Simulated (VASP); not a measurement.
A cell of ZnS (zinc blende) near equilibrium:

```
CELL_PARAMETERS angstrom
      0.00000     2.72052     2.72052
      2.72052     0.00000     2.72052
      2.72052     2.72052     0.00000
ATOMIC_POSITIONS crystal
  Zn 0.00000 0.00000 0.00000
  S  0.25000 0.25000 0.25000
```

Calculation: PBE GGA, VASP's PBE PAW potentials (set 64) (plane waves; VASP).

| run | ΔE (meV/atom) | σxx | σyy | σzz | largest shear component, with its sign (GPa) | gap (eV) |
|---|---|---|---|---|---|---|
| as it is | 0.0 | 0.22 | 0.22 | 0.22 | 0.00 | 2.02 |
| after one change | 0.1 | -0.54 | -0.54 | -0.33 | 0.00 | 1.97 |
Stress is in GPa, positive when the cell is compressed; gaps are those on the k-mesh, and 0.00 means metallic.

**Question.** What was changed between the two runs?
A) biaxial strain of +2.0 % in the yz plane
B) biaxial strain of +0.5 % in the xy plane
C) uniaxial strain of +3.0 % along y
D) uniaxial strain of +1.5 % along x

**Answer.** B, biaxial strain of +0.5 % in the xy plane

The compound is ZnS in the zinc blende structure.
